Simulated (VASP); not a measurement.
All values below come from LDA (Ceperley-Alder, Perdew-Zunger), VASP's LDA PAW potentials (set 64) (plane waves; VASP 6.6.1).

Input for VASP

### KPOINTS
```
Regular mesh
0
gamma
 5 5 5
```

**POSCAR**
```
K2S
3.6018790
  0.0000000000   1.0000001289   1.0000001289
  1.0000001289   0.0000000000   1.0000001289
  1.0000001289   1.0000001289   0.0000000000
K S
2 1
direct
  0.2500000000   0.2500000000   0.2500000000
  0.7500000000   0.7500000000   0.7500000000
  0.0000000000   0.0000000000   0.0000000000
```

### INCAR
```
SYSTEM = K2S
PREC = Accurate; ENCUT = 520; LREAL = .FALSE.
LASPH = .TRUE.
EDIFF = 1E-7; NELM = 100; ALGO = Normal
ISMEAR = 0; SIGMA = 0.05
ISIF = 2
LWAVE = .FALSE.; LCHARG = .FALSE.
```

POTCAR, in this order: K_sv S (LDA.64 set). Program: vasp_std.

Output of the run:

OSZICAR:
```
       N       E                     dE             d eps       ncg     rms          rms(c)
DAV:   1     0.165725858398E+03    0.16573E+03   -0.11305E+04   320   0.131E+03
DAV:   2     0.534851137541E+01   -0.16038E+03   -0.15800E+03   328   0.370E+02
DAV:   3    -0.113628068685E+02   -0.16711E+02   -0.16688E+02   584   0.901E+01
DAV:   4    -0.117844427302E+02   -0.42164E+00   -0.42149E+00   456   0.131E+01
DAV:   5    -0.117983563249E+02   -0.13914E-01   -0.13913E-01   536   0.171E+00    0.599E+00
DAV:   6    -0.105137003693E+02    0.12847E+01   -0.40693E+00   360   0.917E+00    0.519E+00
DAV:   7    -0.104228271985E+02    0.90873E-01   -0.95196E-01   416   0.390E+00    0.421E+00
DAV:   8    -0.104206270233E+02    0.22002E-02   -0.28387E-01   352   0.259E+00    0.903E-01
DAV:   9    -0.104055904030E+02    0.15037E-01   -0.88498E-02   384   0.106E+00    0.509E-01
DAV:  10    -0.104070182396E+02   -0.14278E-02   -0.47560E-03   416   0.376E-01    0.134E-01
DAV:  11    -0.104069644387E+02    0.53801E-04   -0.57478E-04   488   0.852E-02    0.118E-01
DAV:  12    -0.104069948650E+02   -0.30426E-04   -0.10968E-04   376   0.665E-02    0.391E-02
DAV:  13    -0.104069930434E+02    0.18216E-05   -0.64059E-06   536   0.149E-02    0.165E-02
DAV:  14    -0.104069928583E+02    0.18515E-06   -0.55086E-06   392   0.164E-02    0.159E-02
DAV:  15    -0.104069921578E+02    0.70053E-06   -0.45496E-06   472   0.883E-03    0.443E-03
DAV:  16    -0.104069921638E+02   -0.60272E-08   -0.23243E-07   368   0.274E-03
   1 F= -.10406992E+02 E0= -.10406992E+02  d E =-.485903E-12
```

File OUTCAR:
```
------------------------ aborting loop because EDIFF is reached ----------------------------------------
  FORCE on cell =-STRESS in cart. coord.  units (eV):
  Direction    XX          YY          ZZ          XY          YZ          ZX
  --------------------------------------------------------------------------------------
  Total       -0.0293335     -0.0293335     -0.0293335      0.0000000      0.0000000      0.0000000
  in kB       -0.5028709     -0.5028709     -0.5028709      0.0000000      0.0000000      0.0000000
  external PRESSURE =      -0.5028709 kB  Pullay stress =       0.0000000 kB
  volume of cell :       93.46
      direct lattice vectors                 reciprocal lattice vectors
     0.000000000  3.601879464  3.601879464    -0.138816417  0.138816417  0.138816417
     3.601879464  0.000000000  3.601879464     0.138816417 -0.138816417  0.138816417
     3.601879464  3.601879464  0.000000000     0.138816417  0.138816417 -0.138816417
  FREE ENERGIE OF THE ION-ELECTRON SYSTEM (eV)
  ---------------------------------------------------
  free  energy   TOTEN  =       -10.4069921638 eV

  energy  without entropy=      -10.4069921638  energy(sigma->0) =      -10.40699216
```
(Selected blocks of OUTCAR.)

**OUTCAR**
```
 val. band max:       -0.3398181861   @ k =  -0.4000   0.4000   0.0000

 cond. band min:       1.9816546626   @ k =   0.0000   0.0000   0.0000


 Fermi energy:        -0.1019063022

 k-point     1 :       0.0000    0.0000    0.0000
  band No.  band energies     occupation
      1     -29.0042      2.00000
      2     -28.8813      2.00000
      3     -12.8715      2.00000
      4     -12.8715      2.00000
      5     -12.8715      2.00000
      6     -12.5553      2.00000
      7     -12.5553      2.00000
      8     -12.5553      2.00000
      9      -9.9581      2.00000
     10      -0.6195      2.00000
     11      -0.6195      2.00000
     12      -0.6195      2.00000
     13       1.9817      0.00000
     14       4.9345      0.00000
     15       4.9345      0.00000
     16       7.2388      0.00000

 k-point     2 :       0.2000    0.0000    0.0000
  band No.  band energies     occupation
      1     -28.9919      2.00000
      2     -28.8925      2.00000
      3     -12.8650      2.00000
      4     -12.8458      2.00000
      5     -12.8458      2.00000
      6     -12.6463      2.00000
      7     -12.5900      2.00000
      8     -12.5900      2.00000
      9      -9.8453      2.00000
     10      -0.8599      2.00000
     11      -0.5566      2.00000
     12      -0.5566      2.00000
     13       2.7967      0.00000
     14       5.0295      0.00000
     15       5.0295      0.00000
     16       6.4409      0.00000

 k-point     3 :       0.4000    0.0000    0.0000
  band No.  band energies     occupation
      1     -28.9602      2.00000
      2     -28.9223      2.00000
      3     -12.8837      2.00000
      4     -12.7745      2.00000
      5     -12.7745      2.00000
      6     -12.7479      2.00000
      7     -12.6758      2.00000
      8     -12.6758      2.00000
      9      -9.6834      2.00000
     10      -1.0233      2.00000
     11      -0.4528      2.00000
     12      -0.4528      2.00000
     13       3.9851      0.00000
...
```

The compound is K2S in the antifluorite structure. It was relaxed first, which changed the volume by -8 %.
